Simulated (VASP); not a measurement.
A run of VASP 6.6.1 is set up as follows.

Contents of INCAR:

```
PREC = Accurate
ENCUT = 520
EDIFF = 1E-7
ISMEAR = 0
SIGMA = 0.03
LREAL = False
LASPH = True
NELM = 120
ALGO = Normal
ISIF = 3
LWAVE = False
LCHARG = False
GGA = PE
IBRION = 2
NSW = 60
EDIFFG = -0.005
POTIM = 0.3
KPAR = 4
```

Contents of KPOINTS:

```
Automatic mesh
0
Gamma
  10 10 10
```

POSCAR

```
NaTaO2                                  
1.0
    1.4801868464      0.8545862724      5.9451216451
   -1.4801868464      0.8545862724      5.9451216451
    0.0000000000     -1.7091725448      5.9451216451
  Na              Ta              O             
     1     1     2
Direct
     0.1691418671904737    0.1691418671904737    0.1691418671904737
     0.9993938120505982    0.9993938120505982    0.9993938120505982
     0.5915321648776078    0.5915321648776078    0.5915321648776078
     0.7406616758813276    0.7406616758813276    0.7406616758813276
```

Potentials or basis: VASP PAW PBE potentials, release 64 (Na_pv, Ta_pv, O).

Run with:

```bash
$ cat potpaw_PBE.64/Na_pv/POTCAR potpaw_PBE.64/Ta_pv/POTCAR potpaw_PBE.64/O/POTCAR > POTCAR
$ mpirun -np 4 vasp_std > vasp.out
```

Task: Estimate the band gap on the k mesh.

Result: 1.40 eV, indirect (least direct gap 1.88 eV).

Final structure:
```yaml
crystal:
  lattice:
    - [1.48019, 0.85459, 5.94512]
    - [-1.48019, 0.85459, 5.94512]
    - [0.00000, -1.70917, 5.94512]
  atoms:
    - { symbol: Na, position: [0.16914, 0.16914, 0.16914] }
    - { symbol: Ta, position: [0.99939, 0.99939, 0.99939] }
    - { symbol: O, position: [0.59153, 0.59153, 0.59153] }
    - { symbol: O, position: [0.74066, 0.74066, 0.74066] }
```

Caveat: the relaxation stopped at its first step, so nothing moved; spin-orbit coupling is left out, which moves the levels of the heavy elements. A k mesh can miss the band edges.

Cost: the PBE cell relaxation behind this (4 atoms in its input) needed 78 s of wall time on 4 MPI ranks of Intel Xeon Platinum 8488C (Sapphire Rapids). The host was shared, so the time is rough.
